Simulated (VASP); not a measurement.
These are LDA (Ceperley-Alder, Perdew-Zunger), VASP's LDA PAW potentials (set 64) (plane waves; VASP) values and carry that method's errors.

Input for VASP

File KPOINTS:
```
Regular mesh
0
Gamma
 10 10 5
0 0 0
```

**POSCAR**
```
GaN
1.0
  1.5950000000  -2.7626210000   0.0000000000
  1.5950000000   2.7626210000   0.0000000000
  0.0000000000   0.0000000000   5.1900000000
Ga N
2 2
Cartesian
  1.5276862150  -0.9271880974   2.5891872000
  1.6045093900   0.9928473107  -0.0021123300
  1.6848989850  -0.9415592518   4.5490401900
  1.5629054100   0.8759000385   1.9671449400
```

**INCAR**
```
ALGO = Normal
EDIFF = 1E-6
ENCUT = 400
ISIF = 2
ISMEAR = -1
LASPH = .True.
LCHARG = .False.
LMAXMIX = 4
LREAL = .False.
LWAVE = .False.
NELM = 100
PREC = Accurate
SIGMA = 0.05
SYSTEM = GaN
```

POTCAR, in this order: Ga_d N (LDA.64 set). Program: vasp_std.

What VASP printed:

**OUTCAR**
```
 ion  position               nearest neighbor table
   1  0.647  0.311  0.499-   4 1.91   4 1.93   3 1.97   4 1.99
   2  0.323  0.683  1.000-   3 1.84   4 1.97   3 1.98   3 2.04
   3  0.699  0.358  0.877-   2 1.84   1 1.97   2 1.98   2 2.04
   4  0.331  0.648  0.379-   1 1.91   1 1.93   2 1.97   1 1.99
  LATTYP: Found a hexagonal cell.
 ALAT       =     3.1899999670
 C/A-ratio  =     1.6269592645
 Subroutine PRICEL returns:
 Original cell was already a primitive cell.
 Subroutine GETGRP returns: Found  1 space group operations
The static configuration has the point symmetry C_1 .
The dynamic configuration has the point symmetry C_1 .
 Subroutine INISYM returns: Found  1 space group operations
 Subroutine IBZKPT returns following result:
 Found    252 irreducible k-points:

 Following reciprocal coordinates:
            Coordinates               Weight
  0.000000  0.000000  0.000000      1.000000
  0.100000 -0.000000  0.000000      2.000000
 -0.000000  0.100000  0.000000      2.000000
 -0.100000  0.100000  0.000000      2.000000
  0.200000 -0.000000  0.000000      2.000000
 -0.000000  0.200000  0.000000      2.000000
...
```

OSZICAR:
```
       N       E                     dE             d eps       ncg     rms          rms(c)
DAV:   1     0.246752229726E+03    0.24675E+03   -0.15987E+04 11600   0.260E+03
DAV:   2    -0.130514036750E+01   -0.24806E+03   -0.24020E+03 12494   0.472E+02
DAV:   3    -0.307497860323E+02   -0.29445E+02   -0.29165E+02 12864   0.141E+02
DAV:   4    -0.317593057171E+02   -0.10095E+01   -0.10071E+01 15140   0.279E+01
DAV:   5    -0.317755426771E+02   -0.16237E-01   -0.16231E-01 12584   0.308E+00    0.106E+01
DAV:   6    -0.277648740961E+02    0.40107E+01   -0.15476E+01 20082   0.583E+01    0.333E+00
DAV:   7    -0.278059574155E+02   -0.41083E-01   -0.14850E+00 12282   0.969E+00    0.266E+00
DAV:   8    -0.277709351083E+02    0.35022E-01   -0.36251E-01 18902   0.771E+00    0.109E+00
DAV:   9    -0.277440476612E+02    0.26887E-01   -0.12808E-01 19490   0.571E+00    0.334E-01
DAV:  10    -0.277450165916E+02   -0.96893E-03   -0.60706E-03 12468   0.769E-01    0.113E-01
DAV:  11    -0.277447032293E+02    0.31336E-03   -0.15940E-03 17784   0.761E-01    0.195E-02
DAV:  12    -0.277447204717E+02   -0.17242E-04   -0.17659E-04 11904   0.101E-01    0.214E-02
DAV:  13    -0.277447196870E+02    0.78468E-06   -0.36969E-06 13326   0.418E-02
   1 F= -.27744720E+02 E0= -.27744720E+02  d E =-.194391E-09
```

**OUTCAR**
```
------------------------ aborting loop because EDIFF is reached ----------------------------------------
  FORCE on cell =-STRESS in cart. coord.  units (eV):
  Direction    XX          YY          ZZ          XY          YZ          ZX
  --------------------------------------------------------------------------------------
  Total       -1.8201855     -2.4775479     -2.5568524     -0.6962910     -0.6253226      0.7491879
  in kB      -63.7597910    -86.7867247    -89.5647045    -24.3905742    -21.9046014     26.2435130
  external PRESSURE =     -80.0370734 kB  Pullay stress =       0.0000000 kB
  volume of cell :       45.74
      direct lattice vectors                 reciprocal lattice vectors
     1.595000000 -2.762621000  0.000000000     0.313479624 -0.180987548  0.000000000
     1.595000000  2.762621000  0.000000000     0.313479624  0.180987548  0.000000000
     0.000000000  0.000000000  5.190000000     0.000000000  0.000000000  0.192678227
  FREE ENERGIE OF THE ION-ELECTRON SYSTEM (eV)
  ---------------------------------------------------
  free  energy   TOTEN  =       -27.7447196870 eV

  energy  without entropy=      -27.7447196868  energy(sigma->0) =      -27.74471969
```
(Selected blocks of OUTCAR.)

At this cut-off the stress carries a Pulay error, which pulls relaxed volumes low.

The structure is a typed GaN crystal (P6_3mc). The cell was not relaxed at this level, atoms are displaced from their ideal sites.
